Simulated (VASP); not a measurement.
A convergence study with VASP on Cu3Au (L1_2): a few settings are varied, all else stays as given below, so the limit is that of these other settings. The cell's lengths are 1 % over those of the tabulated start and one atom is moved, so it is off equilibrium.

```xyz
4
Lattice="3.7875 0.0000 0.0000 0.0000 3.7875 0.0000 0.0000 0.0000 3.7875" Properties=species:S:1:pos:R:3 pbc="T T T"
Cu     0.0000     1.8937     1.8937
Cu     1.8937     0.0000     1.8937
Cu     1.8937     1.8937     0.0000
Au     0.0606     0.0000     0.0000
```

Calculation: PBE GGA, VASP's PBE PAW potentials (set 64) (plane waves; VASP 6.6.1). The last row used: 550 eV cut-off, 7×7×7 Γ-centred mesh, first-order Methfessel-Paxton smearing of 0.10 eV, potentials Cu Au.

```tsv
setting	E (eV/atom)	pressure (GPa)	electronic steps
ALGO = Normal, EDIFF = 1E-2	-3.6421	-0.34	11
ALGO = Normal, EDIFF = 1E-3	-3.6421	0.75	12
ALGO = Normal, EDIFF = 1E-4	-3.6421	0.15	13
ALGO = Normal, EDIFF = 1E-5	-3.6421	-0.40	15
ALGO = Normal, EDIFF = 1E-6	-3.6421	-0.36	16
ALGO = Normal, EDIFF = 1E-7	-3.6421	-0.32	17
ALGO = Normal, EDIFF = 1E-8	-3.6421	-0.34	19
ALGO = Normal, EDIFF = 1E-9	-3.6421	-0.34	19
ALGO = Fast, EDIFF = 1E-2	-3.6423	7.84	11
ALGO = Fast, EDIFF = 1E-3	-3.6425	11.76	12
ALGO = Fast, EDIFF = 1E-4	-3.6421	0.60	15
ALGO = Fast, EDIFF = 1E-5	-3.6421	-0.02	17
ALGO = Fast, EDIFF = 1E-6	-3.6421	-0.35	19
ALGO = Fast, EDIFF = 1E-7	-3.6421	-0.31	21
ALGO = Fast, EDIFF = 1E-8	-3.6421	-0.33	24
ALGO = Fast, EDIFF = 1E-9	-3.6421	-0.33	25
ALGO = All, EDIFF = 1E-2	-3.6416	-0.47	13
ALGO = All, EDIFF = 1E-3	-3.6421	0.29	15
ALGO = All, EDIFF = 1E-4	-3.6421	0.00	17
ALGO = All, EDIFF = 1E-5	-3.6421	-0.28	19
ALGO = All, EDIFF = 1E-6	-3.6421	-0.31	22
ALGO = All, EDIFF = 1E-7	-3.6421	-0.34	25
ALGO = All, EDIFF = 1E-8	-3.6421	-0.34	28
ALGO = All, EDIFF = 1E-9	-3.6421	-0.33	32
```

Left out are rungs that failed or repeat a setting and relaxations that didn't move; long series are thinned to 24 rows.

The compound is Cu3Au in the L1_2 structure. The cell was not relaxed at this level, it is distorted from the ideal structure.
